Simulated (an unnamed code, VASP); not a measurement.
# Cross-check of H15C19 (amorphous poly(p-phenylene) at 300 K) between VASP and the unnamed code, part 2 of 2

One calculation is typed for both programs; each brings its own data sets. How far apart do they land? Of the first pair: The structure shown is the start of the unnamed-code relaxation below; VASP solves that cell, so the two are compared at the walk's first step.

VASP 6.6.1 and the unnamed code.

So far: Set-up; the unnamed code: relaxation, PBE with D3(BJ); VASP: single point, PBE with D3(BJ), start cell, pair 1.

## (3) VASP: single point, PBE with D3(BJ), start cell, pair 1 (continued)

Level of this step: PBE with D3(BJ); plane waves and PAW (C, H) (VASP).

Numbers of over 12 decimals in the logs are rounded to 6 here.

From OUTCAR (step 3):

```text
  FREE ENERGIE OF THE ION-ELECTRON SYSTEM (eV)
  ---------------------------------------------------
  free  energy   TOTEN  =      -915.8329976237 eV

  energy  without entropy=     -915.8329976237  energy(sigma->0) =     -915.83299762
```

The run ends at a pressure of 4.59 GPa, with forces up to 0.41 eV/Å.

## (4) Differences

Known differences besides the potentials themselves: fixed occupations in the unnamed code, narrow Gaussian smearing in VASP; the cutoff is 420 eV in the unnamed code and 520 eV in VASP (PREC = Accurate, projectors in real space). Total energies have different zeros and are not compared.

Forces on 10 of the 136 atoms, those with the largest forces and the largest differences (eV/Å; atoms numbered as in POSCAR):

```tsv
atom	unnamed code x, y, z	VASP x, y, z
C12	-0.132, 0.156, -0.223	-0.147, 0.171, -0.263
C62	0.285, -0.020, 0.002	0.330, -0.024, 0.003
C65	0.117, 0.233, -0.114	0.139, 0.269, -0.132
H84	0.219, -0.117, 0.302	0.227, -0.121, 0.314
H85	-0.077, 0.110, 0.367	-0.079, 0.115, 0.382
H87	0.085, -0.097, -0.370	0.088, -0.101, -0.385
H90	-0.157, -0.071, 0.351	-0.163, -0.073, 0.364
H103	0.332, 0.134, 0.152	0.347, 0.140, 0.159
H120	-0.100, -0.194, -0.324	-0.105, -0.203, -0.339
H122	-0.388, 0.014, -0.037	-0.404, 0.014, -0.039
```

The forces differ by 14 meV/Å r.m.s., which is 7.4 % of the r.m.s. force of 0.196 eV/Å (both taken over all components).

## (5) the unnamed code: relaxation, PBE with D3(BJ)

This run makes the geometry at which the two programs are then compared.

The structure compared here is the end of the unnamed-code relaxation.

This is the run of step 2 again, met here at its other cell.

## (6) VASP: single point, PBE with D3(BJ), relaxed atoms in a fixed cell, pair 2

The same cell, functional and mesh now go to VASP, with its own data sets.

Contents of INCAR:

```
SYSTEM = H15C19
PREC = Accurate
ENCUT = 600
EDIFF = 1E-06
NELM = 120
ISMEAR = 0
SIGMA = 0.01
LREAL = Auto
ALGO = Normal
GGA = PE
IVDW = 12
NBANDS = 277
LORBIT = 11
LWAVE = .FALSE.
LCHARG = .FALSE.
ISIF = 2
LASPH = .TRUE.
GGA_COMPAT = .FALSE.
EFERMI = MIDGAP
```

Contents of POSCAR:

```
H15C19
1.0
   11.4538700000     -0.1202500000     -0.1076700000
   -0.1202500000     10.3283100000     -0.0815200000
   -0.1076700000     -0.0815200000     11.0721100000
C H
76 60
Direct
    0.4251000000      0.7753100000      0.8197900000
    0.3467200000      0.8865600000      0.8446800000
    0.2892400000      0.8974800000      0.9548700000
    0.2166000000      0.0004200000      0.9789500000
    0.1985000000      0.0976200000      0.8933600000
    0.2558600000      0.0861600000      0.7829400000
    0.3280000000      0.9827300000      0.7591600000
    0.1138900000      0.2002400000      0.9150600000
    0.0869700000      0.2410800000      0.0328000000
    0.9930100000      0.3202300000      0.0537100000
    0.9199400000      0.3605800000      0.9583600000
    0.9555900000      0.3326100000      0.8403700000
    0.0505200000      0.2545700000      0.8192000000
    0.8045400000      0.4146400000      0.9822000000
    0.7371300000      0.4776700000      0.8945200000
    0.6225400000      0.5119200000      0.9169600000
    0.5720800000      0.4892600000      0.0296900000
    0.6408700000      0.4313700000      0.1188200000
    0.7530700000      0.3923000000      0.0942100000
    0.4511700000      0.5244900000      0.0569000000
    0.4285700000      0.5987800000      0.1605500000
    0.3161500000      0.6385200000      0.1844600000
    0.2210600000      0.6045800000      0.1073400000
    0.2432700000      0.5235600000      0.0073800000
    0.3560700000      0.4851100000      0.9822700000
    0.1052900000      0.6613900000      0.1255400000
    0.0247400000      0.6698300000      0.0287900000
    0.9203400000      0.7339000000      0.0414000000
    0.8932600000      0.7976100000      0.1498300000
    0.9716000000      0.7860900000      0.2482000000
[... 100 atom lines left out ...]
    0.9194700000      0.2782100000      0.3387200000
    0.7457100000      0.2018100000      0.6708400000
    0.6272000000      0.3960300000      0.6431200000
    0.8673500000      0.0197700000      0.4792100000
    0.9226400000      0.0824000000      0.6182800000
    0.9973400000      0.1164900000      0.4821700000
```

Contents of KPOINTS:

```
Automatic mesh
0
Gamma
1 1 1
0 0 0
```

PAW data sets: C and H (PBE family, release 64).

Command:

```
export OMP_NUM_THREADS=3
mpirun -np 1 vasp_gam
```

Output:

```text
[... set-up lines as in an earlier step ...]
 entering main loop
       N       E                     dE             d eps       ncg     rms          rms(c)
DAV:   1     0.261573837889E+04    0.26157E+04   -0.20574E+05   562   0.138E+03
DAV:   2    -0.664974296286E+03   -0.32807E+04   -0.30711E+04   703   0.296E+02
DAV:   3    -0.978178646960E+03   -0.31320E+03   -0.30929E+03   684   0.917E+01
DAV:   4    -0.986649715912E+03   -0.84711E+01   -0.84385E+01   708   0.170E+01
[...]
DAV:  15    -0.905849231323E+03    0.43710E-05   -0.46094E-05   676   0.162E-02    0.922E-03
DAV:  16    -0.905849229796E+03    0.15265E-05   -0.12871E-05   660   0.104E-02    0.490E-03
DAV:  17    -0.905849230230E+03   -0.43430E-06   -0.43195E-06   684   0.721E-03
   1 F= -.91662520E+03 E0= -.91662520E+03  d E =0.000000E+00
```

OUTCAR, selected parts (step 6):

```text
  FREE ENERGIE OF THE ION-ELECTRON SYSTEM (eV)
  ---------------------------------------------------
  free  energy   TOTEN  =      -916.6251953389 eV

  energy  without entropy=     -916.6251953389  energy(sigma->0) =     -916.62519534
```

The run ends at a pressure of 0.25 GPa, with forces up to 0.040 eV/Å.

## (7) Side by side

What differs besides the data sets and the points named for the pairs above, as far as they apply: the cutoff is 420 eV in the unnamed code and 600 eV in VASP (PREC = Accurate, projectors in real space). Total energies have different zeros and are not compared.

The two programs side by side:

```tsv
quantity	unnamed code	VASP	difference
pressure (GPa)	0.29	0.25	+0.03
gap on the k mesh (eV)	2.657	2.656	+0.001
```

The largest component of a force difference here is 39 meV/Å. A gap on the mesh is an upper bound, since the band edges may lie between its points.

## (8) Results

| Property | Result |
| --- | --- |
| r.m.s. force difference (single point, PBE with D3(BJ), start cell, pair 1) | 14 meV/Å |
| r.m.s. force difference (single point, PBE with D3(BJ), relaxed atoms in a fixed cell, pair 2) | 14 meV/Å |

**Reading.** The r.m.s. force difference is 14 meV/Å (single point, PBE with D3(BJ), start cell, pair 1), beyond the 12 meV/Å picked in this series as the mark of a large difference. What causes the difference of the single point, PBE with D3(BJ), start cell, pair 1 pair stays open here. What causes the difference of the single point, PBE with D3(BJ), relaxed atoms in a fixed cell, pair 2 pair stays open here. Such differences can come from data sets, numerical settings and the points named under the comparisons, not from the functional's error against experiment.

[Lines on the potential files, build, host, timing and source positions are cut from VASP's logs without a mark.]

[Logs are printed without paths, hosts, clocks, repeated set-up lines and the standing remarks that a program may print on its own settings, such as how far it seeks lower states.]

[Hosts, paths, dates, database ids (printed as entryN), source tags and the programs' standing remarks are cut or masked in the printed files.]

[VASP runs that did not converge can be left out without a line of their own.]
